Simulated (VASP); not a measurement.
# KAgO3 (Pm-3m) in VASP: single point with r2SCAN

Aim: the single point of KAgO3 with r2SCAN.

Everything below comes from runs of VASP 6.6.1. Logs are shortened: lines on timing, memory, paths and dates and some standing lists are left out, and cuts for length are marked.

### 1 The cell of the first run

It takes space group Pm-3m (No. 221, cubic). The conventional cell has a = 4.073 Å, b = 4.073 Å, c = 4.073 Å, α = 90.00°, β = 90.00°, γ = 90.00°. Within 3.8 Å of K (site symmetry m-3m) lie 12 O at 2.88 Å and 8 Ag at 3.53 Å. Within 2.7 Å of Ag (site symmetry m-3m) lie 6 O at 2.04 Å. O (site symmetry 4/mmm) has 2 Ag at 2.04 Å within 2.7 Å.

### 2 Single point, r2SCAN

File POSCAR:

```
KAgO3
1.0
    4.0726418816      0.0000000000      0.0000000000
    0.0000000000      4.0726418816      0.0000000000
    0.0000000000      0.0000000000      4.0726418816
K Ag O
1 1 3
Direct
    0.0000000000      0.0000000000      0.0000000000
    0.5000000000      0.5000000000      0.5000000000
    0.5000000000      0.5000000000      0.0000000000
    0.0000000000      0.5000000000      0.5000000000
    0.5000000000      0.0000000000      0.5000000000
```

File INCAR.step1:

```
  ALGO = Normal
  EDIFF = 1E-4
  ENCUT = 520
  GGA = PE
  ISMEAR = 1
  LASPH = True
  LCHARG = False
  LREAL = False
  LWAVE = True
  NBANDS = 27
  NELM = 80
  PREC = Accurate
  SIGMA = 0.1
```

File INCAR.step2:

```
  ALGO = Normal
  EDIFF = 1E-7
  ENCUT = 520
  ISIF = 2
  ISMEAR = 1
  ISTART = 1
  LASPH = True
  LCHARG = False
  LMIXTAU = True
  LREAL = False
  LWAVE = False
  METAGGA = R2SCAN
  NBANDS = 27
  NELM = 80
  PREC = Accurate
  SIGMA = 0.1
```

File KPOINTS:

```
k-points
0
Gamma
  12 12 12
```

Potentials or basis: VASP PAW PBE potentials, release 64 (K_sv, Ag, O).

Command:

```sh
$ cat potpaw_PBE.64/K_sv/POTCAR potpaw_PBE.64/Ag/POTCAR potpaw_PBE.64/O/POTCAR > POTCAR
$ cp INCAR.step1 INCAR
$ mpirun -np 1 vasp_std > vasp.out
$ cp INCAR.step2 INCAR
$ mpirun -np 1 vasp_std > vasp.out
```

OUTCAR:

```text
EDIFF = 1E-7
   ENCUT = 520
   ISIF = 2
   ISMEAR = 1
   ISTART = 1
   LASPH = True
   LREAL = False
   METAGGA = R2SCAN
   NELM = 80
   PREC = Accurate

 ion  position               nearest neighbor table
   1  0.000  0.000  0.000-   3 2.88   4 2.88   5 2.88   4 2.88   5 2.88   3 2.88   4 2.88   4 2.88
                             3 2.88   5 2.88   5 2.88   3 2.88   2 3.53   2 3.53   2 3.53   2 3.53
   2  0.500  0.500  0.500-   3 2.04   4 2.04   5 2.04   3 2.04   5 2.04   4 2.04   1 3.53   1 3.53
                             1 3.53   1 3.53   1 3.53   1 3.53   1 3.53   1 3.53
   3  0.500  0.500  0.000-   2 2.04   2 2.04   1 2.88   1 2.88   1 2.88   1 2.88
   4  0.000  0.500  0.500-   2 2.04   2 2.04   1 2.88   1 2.88   1 2.88   1 2.88
   5  0.500  0.000  0.500-   2 2.04   2 2.04   1 2.88   1 2.88   1 2.88   1 2.88

  LATTYP: Found a simple cubic cell.
 ALAT       =     4.0726418816

  Lattice vectors:

 A1 = (   4.0726418816,   0.0000000000,   0.0000000000)
 A2 = (   0.0000000000,   4.0726418816,   0.0000000000)
 A3 = (   0.0000000000,   0.0000000000,   4.0726418816)

Analysis of symmetry for initial positions (statically):
=====================================================================
 Subroutine PRICEL returns:
 Original cell was already a primitive cell.

 Routine SETGRP: Setting up the symmetry group for a
 simple cubic supercell.

 Subroutine GETGRP returns: Found 48 space group operations
 (whereof 48 operations were pure point group operations)
 out of a pool of 48 trial point group operations.

The static configuration has the point symmetry O_h .

Analysis of symmetry for dynamics (positions and initial velocities):
=====================================================================
 Subroutine PRICEL returns:
 Original cell was already a primitive cell.

 Routine SETGRP: Setting up the symmetry group for a
 simple cubic supercell.

 Subroutine GETGRP returns: Found 48 space group operations
 (whereof 48 operations were pure point group operations)
 out of a pool of 48 trial point group operations.

The dynamic configuration has the point symmetry O_h .

 Subroutine INISYM returns: Found 48 space group operations
 (whereof 48 operations are pure point group operations),
 and found     1 'primitive' translations

[... 98 lines left out ...]
   ENCUT  =  520.0 eV  38.22 Ry    6.18 a.u.   7.57  7.57  7.57*2*pi/ulx,y,z
   NELM   =     80;   NELMIN=  2; NELMDL=  0     # of ELM steps
   EDIFF  = 0.1E-06   stopping-criterion for ELM
   LREAL  =      F    real-space projection
   EDIFFG = 0.1E-05   stopping-criterion for IOM
   NSW    =      0    number of steps for IOM
   IBRION =     -1    ionic relax: 0-MD 1-quasi-New 2-CG
   NFREE  =      0    steps in history (QN), initial steepest desc. (CG)
   ISIF   =      2    stress and relaxation
   ISYM   =      2    0-nonsym 1-usesym 2-fastsym
   POTIM  = 0.5000    time-step for ionic-motion
   TEBEG  =    0.0;   TEEND  =   0.0 temperature during run
   PSTRESS=    0.0 pullay stress
   NELECT =      38.0000    total number of electrons
   NUPDOWN=      -1.0000    fix difference up-down
   EMIN   =  10.00;   EMAX   =-10.00  energy-range for DOS
   EFERMI =   0.00;   METHOD = LEGACY
   ISMEAR =     1;   SIGMA  =   0.10  broadening in eV -4-tet -1-fermi 0-gaus
   EFERMI_NEDOS =   21; number of points for ismear=-14 and -15
   IALGO  =     38    algorithm
   IMIX   =      4    mixing-type and parameters
     AMIX     =   0.40;   BMIX     =  1.00
     AMIX_MAG =   1.60;   BMIX_MAG =  1.00
  volume/ion in A,a.u.               =      13.51        91.17
  Fermi-wavevector in a.u.,A,eV,Ry     =   1.351429  2.553830 24.849130  1.826360
  Thomas-Fermi vector in A             =   2.478851
   LORBIT       =      0    0 simple, 1 ext, 2 COOP (PROOUT), +10 PAW based schemes
   METAGGA = R2SCAN    functional components
   LHFCALC =     F    Hartree Fock is set to
   AEXX    =    0.0000 exact exchange contribution
   IVDW    =     0    specifies the selected vdW correction
   LEPSILON=     F    determine dielectric tensor
   LRPA    =     F    only Hartree local field effects (RPA)
 non-spin polarized calculation
 Methfessel and Paxton  Order N= 1 SIGMA  =   0.10
  energy-cutoff  :      520.00
  volume of cell :       67.55
 maximum number of plane-waves:      1856
   NGX = 15   NGY = 15   NGZ = 15

 number of electron      37.9999981 magnetization

 Free energy of the ion-electron system (eV)
  ---------------------------------------------------
  ext. energy  EPLUGINS =         0.00000000
  ---------------------------------------------------
  free energy    TOTEN  =       -45.93044851 eV

  energy without entropy =      -45.92358391  energy(sigma->0) =      -45.92816031

 E-fermi :   0.8771     XC(G=0): -11.0638

 val. band max:        0.8750385269   @ k =   0.4167   0.0833   0.0833
 cond. band min:       0.8777691199   @ k =   0.4167   0.2500   0.2500
 fundamental gap:      0.0027305930
 Fermi energy:         0.8771049513

 k-point     1 :       0.0000    0.0000    0.0000
  band No.  band energies     occupation
      1     -26.8478      2.00000
      2     -17.1891      2.00000
      3     -16.4031      2.00000
      4     -16.4031      2.00000
      5      -9.6113      2.00000
      6      -9.6113      2.00000
[... 709 lines left out ...]
     26      13.4893      0.00000
     27      13.5899      0.00000

 [... further k-points ...]

------------------------ aborting loop because EDIFF is reached ----------------------------------------

  FORCE on cell =-STRESS in cart. coord.  units (eV):
  Direction    XX          YY          ZZ          XY          YZ          ZX
  --------------------------------------------------------------------------------------
  -------------------------------------------------------------------------------------
  Total        0.1675565      0.1675565      0.1675565     -0.0000000     -0.0000000     -0.0000000
  in kB        3.9741400      3.9741400      3.9741400     -0.0000000     -0.0000000     -0.0000000
  external PRESSURE =       3.9741400 kB  Pullay stress =       0.0000000 kB

 VOLUME and BASIS-vectors are now :
 -----------------------------------------------------------------------------
  energy-cutoff  :      520.00
  volume of cell :       67.55
      direct lattice vectors                 reciprocal lattice vectors
     4.072641882  0.000000000  0.000000000     0.245540862  0.000000000  0.000000000
     0.000000000  4.072641882  0.000000000     0.000000000  0.245540862  0.000000000
     0.000000000  0.000000000  4.072641882     0.000000000  0.000000000  0.245540862

 POSITION                                       TOTAL-FORCE (eV/Angst)
 -----------------------------------------------------------------------------------
      0.00000      0.00000      0.00000         0.000000      0.000000      0.000000
      2.03632      2.03632      2.03632         0.000000      0.000000      0.000000
      2.03632      2.03632      0.00000         0.000000      0.000000      0.000000
      0.00000      2.03632      2.03632         0.000000      0.000000      0.000000
      2.03632      0.00000      2.03632         0.000000      0.000000      0.000000
 -----------------------------------------------------------------------------------
    total drift:                                0.000000      0.000000     -0.000000

  FREE ENERGIE OF THE ION-ELECTRON SYSTEM (eV)
  ---------------------------------------------------
  free  energy   TOTEN  =       -45.9304485063 eV

  energy  without entropy=      -45.9235839079  energy(sigma->0) =      -45.92816031
```

OUTCAR.step1:

```text
EDIFF = 1E-4
   ENCUT = 520
   GGA = PE
   ISMEAR = 1
[... 954 lines left out ...]
      2.03632      2.03632      2.03632         0.000000      0.000000      0.000000
      2.03632      2.03632      0.00000         0.000000      0.000000      0.000000
      0.00000      2.03632      2.03632         0.000000      0.000000      0.000000
      2.03632      0.00000      2.03632         0.000000      0.000000      0.000000
 -----------------------------------------------------------------------------------
    total drift:                                0.000000      0.000000     -0.000000

  FREE ENERGIE OF THE ION-ELECTRON SYSTEM (eV)
  ---------------------------------------------------
  free  energy   TOTEN  =       -18.9463011229 eV

  energy  without entropy=      -18.9397413287  energy(sigma->0) =      -18.94411452
```

OSZICAR.step1:

```text
N       E                     dE             d eps       ncg     rms          rms(c)
DAV:   1     0.283491943867E+03    0.28349E+03   -0.20620E+04  4536   0.140E+03
DAV:   2    -0.111384979092E+02   -0.29463E+03   -0.28410E+03  5164   0.356E+02
DAV:   3    -0.294517948987E+02   -0.18313E+02   -0.18097E+02  5894   0.870E+01
DAV:   4    -0.299518838012E+02   -0.50009E+00   -0.49936E+00  7141   0.117E+01
DAV:   5    -0.299554253239E+02   -0.35415E-02   -0.35402E-02  5575   0.974E-01    0.279E+01
DAV:   6    -0.259679880863E+02    0.39874E+01   -0.59237E+01  5520   0.770E+01    0.475E+01
DAV:   7    -0.198381883985E+02    0.61298E+01   -0.13445E+01  5055   0.343E+01    0.156E+01
DAV:   8    -0.190186296528E+02    0.81956E+00   -0.51677E+00  5493   0.195E+01    0.313E+00
DAV:   9    -0.189496724292E+02    0.68957E-01   -0.66034E-01  5120   0.693E+00    0.226E+00
DAV:  10    -0.189626690378E+02   -0.12997E-01   -0.12545E-01  5690   0.376E+00    0.109E+00
DAV:  11    -0.189459582103E+02    0.16711E-01   -0.46979E-02  5383   0.235E+00    0.284E-01
DAV:  12    -0.189463678171E+02   -0.40961E-03   -0.41528E-03  5795   0.392E-01    0.105E-01
DAV:  13    -0.189463011229E+02    0.66694E-04   -0.47593E-04  4960   0.219E-01
   1 F= -.18946301E+02 E0= -.18944115E+02  d E =-.655979E-02
```

Run time: 6.6 min. Hardware: 1 thread of Intel Xeon 6975P-C, shared host; peak memory 0.28 GiB.

What came out:

```
Free energy            : -45.9304 eV
Pressure               : 0.4 GPa
Band gap on the k mesh : zero (band 19 reaches 1.09 eV, above the bottom of band 20 at 0.48 eV)
```

Caveat: the PAW data sets were made with another functional, which shifts forces and pressure a little.
